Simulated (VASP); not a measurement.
# P4C (Im-3m) in VASP: relaxation of cell and atoms with PBE

Aim: the relaxation of cell and atoms of P4C with PBE.

Everything below comes from runs of VASP 6.6.1. Logs are shortened: lines on timing, memory, paths and dates and some standing lists are left out, and cuts for length are marked.

## 1. The cell of the first run

It takes space group Im-3m (No. 229, cubic). The conventional cell has a = 5.628 Å, b = 5.628 Å, c = 5.628 Å, α = 90.00°, β = 90.00°, γ = 90.00°. P (site symmetry -3m) has 2 C at 2.44 Å and 6 P at 2.81 Å within 3.2 Å. Within 3.2 Å of C (site symmetry m-3m) lie 8 P at 2.44 Å.

The cell was generated, and may not be a known phase.

## 2. Relaxation of cell and atoms, PBE

INCAR reads:

```
PREC     = Accurate       # precision mode
ENCUT    = 600            # plane-wave cutoff, eV
EDIFF    = 1E-7           # SCF threshold, eV
ISMEAR   = 0              # smearing method
SIGMA    = 0.2            # smearing width, eV
LREAL    = False          # projectors in reciprocal space
LASPH    = True           # aspherical terms in the spheres
NELM     = 120            # most SCF steps
ALGO     = Normal         # electronic algorithm
ISIF     = 3              # what is computed and relaxed
LWAVE    = False          # write WAVECAR
LCHARG   = False          # write CHGCAR
GGA      = PE             # functional
IBRION   = 2              # ionic algorithm
NSW      = 36             # ionic steps
EDIFFG   = -0.08          # ionic threshold
GGA_COMPAT= False        
NELMIN   = 4
```

KPOINTS reads:

```
regular mesh
0
Gamma
  4 4 4
```

POSCAR reads:

```
P4C
1.0
   -2.8141611300      2.8141611300      2.8141611300
    2.8141611300     -2.8141611300      2.8141611300
    2.8141611300      2.8141611300     -2.8141611300
P C
4 1
Direct
    0.5000000000      0.5000000000      0.5000000000
    0.5000000000      0.0000000000      0.0000000000
    0.0000000000      0.0000000000      0.5000000000
    0.0000000000      0.5000000000      0.0000000000
    0.0000000000      0.0000000000      0.0000000000
```

Potentials or basis: VASP PAW PBE potentials, release 64 (P, C).

Command:

```console
> cat potpaw_PBE.64/P/POTCAR potpaw_PBE.64/C/POTCAR > POTCAR
> mpirun -np 1 vasp_std > vasp.out
```

OUTCAR:

```text
PREC = Accurate
   ENCUT = 600
   EDIFF = 1E-7
   ISMEAR = 0
   LREAL = False
   LASPH = True
   NELM = 120
   ISIF = 3
   GGA = PE
   IBRION = 2
   NSW = 36
   EDIFFG = -0.08
   NELMIN = 4

 ion  position               nearest neighbor table
   1  0.500  0.500  0.500-   5 2.44   5 2.44   4 2.81   2 2.81   2 2.81   4 2.81   3 2.81   3 2.81

   2  0.500  0.000  0.000-   5 2.44   5 2.44   4 2.81   1 2.81   1 2.81   3 2.81   3 2.81   4 2.81

   3  0.000  0.000  0.500-   5 2.44   5 2.44   4 2.81   1 2.81   2 2.81   4 2.81   2 2.81   1 2.81

   4  0.000  0.500  0.000-   5 2.44   5 2.44   3 2.81   1 2.81   2 2.81   3 2.81   1 2.81   2 2.81

   5  0.000  0.000  0.000-   1 2.44   2 2.44   3 2.44   4 2.44   3 2.44   4 2.44   2 2.44   1 2.44

  LATTYP: Found a body centered cubic cell.
 ALAT       =     5.6283222600

  Lattice vectors:

 A1 = (  -2.8141611300,   2.8141611300,   2.8141611300)
 A2 = (   2.8141611300,  -2.8141611300,   2.8141611300)
 A3 = (   2.8141611300,   2.8141611300,  -2.8141611300)

Analysis of symmetry for initial positions (statically):
=====================================================================
 Subroutine PRICEL returns:
 Original cell was already a primitive cell.

 Routine SETGRP: Setting up the symmetry group for a
 body centered cubic supercell.

 Subroutine GETGRP returns: Found 48 space group operations
 (whereof 48 operations were pure point group operations)
 out of a pool of 48 trial point group operations.

The static configuration has the point symmetry O_h .

Analysis of symmetry for dynamics (positions and initial velocities):
=====================================================================
 Subroutine PRICEL returns:
 Original cell was already a primitive cell.

 Routine SETGRP: Setting up the symmetry group for a
 body centered cubic supercell.

 Subroutine GETGRP returns: Found 48 space group operations
 (whereof 48 operations were pure point group operations)
 out of a pool of 48 trial point group operations.

The dynamic configuration has the point symmetry O_h .

 Subroutine INISYM returns: Found 48 space group operations
 (whereof 48 operations are pure point group operations),
 and found     1 'primitive' translations

----------------------------------------------------------------------------------------

                                     Primitive cell

  volume of cell :      89.1470

[... 67 lines left out ...]
 SYSTEM =  unknown system
   PREC   = accura    normal or accurate (medium, high low for compatibility)
   ISTART =      0    job   : 0-new  1-cont  2-samecut
   ICHARG =      2    charge: 1-file 2-atom 10-const
   ISPIN  =      1    spin polarized calculation?
   LNONCOLLINEAR =      F non collinear calculations
   LSORBIT =      F    spin-orbit coupling
   LASPH  =      T    aspherical Exc in radial PAW
   ENCUT  =  600.0 eV  44.10 Ry    6.64 a.u.   9.74  9.74  9.74*2*pi/ulx,y,z
   NELM   =    120;   NELMIN=  4; NELMDL= -5     # of ELM steps
   EDIFF  = 0.1E-06   stopping-criterion for ELM
   LREAL  =      F    real-space projection
   EDIFFG = -.8E-01   stopping-criterion for IOM
   NSW    =     36    number of steps for IOM
   IBRION =      2    ionic relax: 0-MD 1-quasi-New 2-CG
   NFREE  =      1    steps in history (QN), initial steepest desc. (CG)
   ISIF   =      3    stress and relaxation
   ISYM   =      2    0-nonsym 1-usesym 2-fastsym
   POTIM  = 0.5000    time-step for ionic-motion
   TEBEG  =    0.0;   TEEND  =   0.0 temperature during run
   PSTRESS=    0.0 pullay stress
   NELECT =      24.0000    total number of electrons
   NUPDOWN=      -1.0000    fix difference up-down
   EMIN   =  10.00;   EMAX   =-10.00  energy-range for DOS
   EFERMI =   0.00;   METHOD = LEGACY
   ISMEAR =     0;   SIGMA  =   0.20  broadening in eV -4-tet -1-fermi 0-gaus
   EFERMI_NEDOS =   21; number of points for ismear=-14 and -15
   IALGO  =     38    algorithm
   IMIX   =      4    mixing-type and parameters
     AMIX     =   0.40;   BMIX     =  1.00
     AMIX_MAG =   1.60;   BMIX_MAG =  1.00
  volume/ion in A,a.u.               =      17.83       120.32
  Fermi-wavevector in a.u.,A,eV,Ry     =   1.057084  1.997600 15.203520  1.117427
  Thomas-Fermi vector in A             =   2.192344
   LORBIT       =      0    0 simple, 1 ext, 2 COOP (PROOUT), +10 PAW based schemes
   GGA     = PE    functional components
   LHFCALC =     F    Hartree Fock is set to
   AEXX    =    0.0000 exact exchange contribution
   IVDW    =     0    specifies the selected vdW correction
   LEPSILON=     F    determine dielectric tensor
   LRPA    =     F    only Hartree local field effects (RPA)
 conjugate gradient relaxation of ions
 non-spin polarized calculation
 Gauss-broadening in eV      SIGMA  =   0.20
  energy-cutoff  :      600.00
  volume of cell :       89.15
 maximum number of plane-waves:      3043
 NGX is ok and might be reduce to    40
   NGX = 19   NGY = 19   NGZ = 19

--------------------------------------- Ionic step        1  -------------------------------------------

 number of electron      23.9999995 magnetization

 Free energy of the ion-electron system (eV)
  ---------------------------------------------------
  ext. energy  EPLUGINS =         0.00000000
  ---------------------------------------------------
  free energy    TOTEN  =       -23.61664882 eV

  energy without entropy =      -23.50792675  energy(sigma->0) =      -23.56228778

------------------------ aborting loop because EDIFF is reached ----------------------------------------

  FORCE on cell =-STRESS in cart. coord.  units (eV):
  Direction    XX          YY          ZZ          XY          YZ          ZX
  --------------------------------------------------------------------------------------
  -------------------------------------------------------------------------------------
  Total       -8.6840977     -8.6840977     -8.6840977      0.0000000     -0.0000000     -0.0000000
  in kB     -156.0732270   -156.0732270   -156.0732270      0.0000000     -0.0000000     -0.0000000
  external PRESSURE =    -156.0732270 kB  Pullay stress =       0.0000000 kB
[... 65 lines left out ...]
--------------------------------------- Ionic step        3  -------------------------------------------

 number of electron      23.9999998 magnetization

 Free energy of the ion-electron system (eV)
  ---------------------------------------------------
  ext. energy  EPLUGINS =         0.00000000
  ---------------------------------------------------
  free energy    TOTEN  =       -25.00080729 eV

  energy without entropy =      -24.97791653  energy(sigma->0) =      -24.98936191

 E-fermi :   8.8728     XC(G=0): -11.2523

 val. band max:        8.7472385069   @ k =   0.2500   0.0000   0.0000
 cond. band min:       9.1171915147   @ k =   0.5000   0.0000   0.0000
 fundamental gap:      0.3699530078
 Fermi energy:         8.8727574539

 k-point     1 :       0.0000    0.0000    0.0000
  band No.  band energies     occupation
      1      -7.9416      2.00000
      2       0.8083      2.00000
      3       0.8083      2.00000
      4       0.8083      2.00000
      5       1.3443      2.00000
      6       1.3506      2.00000
[... 173 lines left out ...]
  FREE ENERGIE OF THE ION-ELECTRON SYSTEM (eV)
  ---------------------------------------------------
  free  energy   TOTEN  =       -25.0008072860 eV

  energy  without entropy=      -24.9779165306  energy(sigma->0) =      -24.98936191

 reached required accuracy - stopping structural energy minimisation
```

CONTCAR:

```text
P4C
   1.00000000000000
    -2.5636965062240655    2.5636965062240655    2.5636965062240655
     2.5636965062240655   -2.5636965062240655    2.5636965062240655
     2.5636965062240655    2.5636965062240655   -2.5636965062240655
  P               C
     4     1
Direct
     0.5000000000000000    0.5000000000000000    0.5000000000000000
     0.5000000000000000    0.0000000000000000    0.0000000000000000
     0.0000000000000000    0.0000000000000000    0.5000000000000000
     0.0000000000000000    0.5000000000000000    0.0000000000000000
     0.0000000000000000    0.0000000000000000    0.0000000000000000

  0.00000000E+00  0.00000000E+00  0.00000000E+00
  0.00000000E+00  0.00000000E+00  0.00000000E+00
  0.00000000E+00  0.00000000E+00  0.00000000E+00
  0.00000000E+00  0.00000000E+00  0.00000000E+00
  0.00000000E+00  0.00000000E+00  0.00000000E+00
```

Wall time 49 s (1 thread of Intel Xeon 8481C, shared host); peak memory 0.24 GiB.

Results:

```
Free energy                           : -25.0008 eV
Relaxed volume                        : 13.48 Å³/atom
Relaxed cell                          : a = 4.440 Å, b = 4.440 Å, c = 4.440 Å, α = 109.47°, β = 109.47°, γ = 109.47°
Space group after relaxing (to 0.1 Å) : Im-3m (No. 229)
Energy gained by relaxing             : 276.8 meV/atom
Ionic steps                           : 3
Pressure after relaxing               : 0.0 GPa
Band gap on the k mesh                : zero (bands 12 and 13 overlap by 2.70 eV)
```

The path:
```
step  energy change (eV)  largest force (eV/Å)  pressure (GPa)  volume (Å³)
   1              0.0000                0.0000          -15.61        89.15
   2             -1.3772                0.0000           -1.84        68.56
   3             -1.3842                0.0000           -0.04        67.40
```

Final structure:
```
P C
1.0
    -2.56370    2.56370    2.56370
     2.56370   -2.56370    2.56370
     2.56370    2.56370   -2.56370
P C
4 1
Direct
  0.50000 0.50000 0.50000
  0.50000 0.00000 0.00000
  0.00000 0.00000 0.50000
  0.00000 0.50000 0.00000
  0.00000 0.00000 0.00000
```

Caveat: the k points lie up to 0.43 Å⁻¹ apart in the final cell, too coarse for converged energies and pressures of a metal; the volume moved by over 15 % at a fixed basis, so the end points are rough; the highest band is partly filled, so the run has too few bands.

The gap in the log of VASP goes by the Fermi energy; the results here count the filled bands.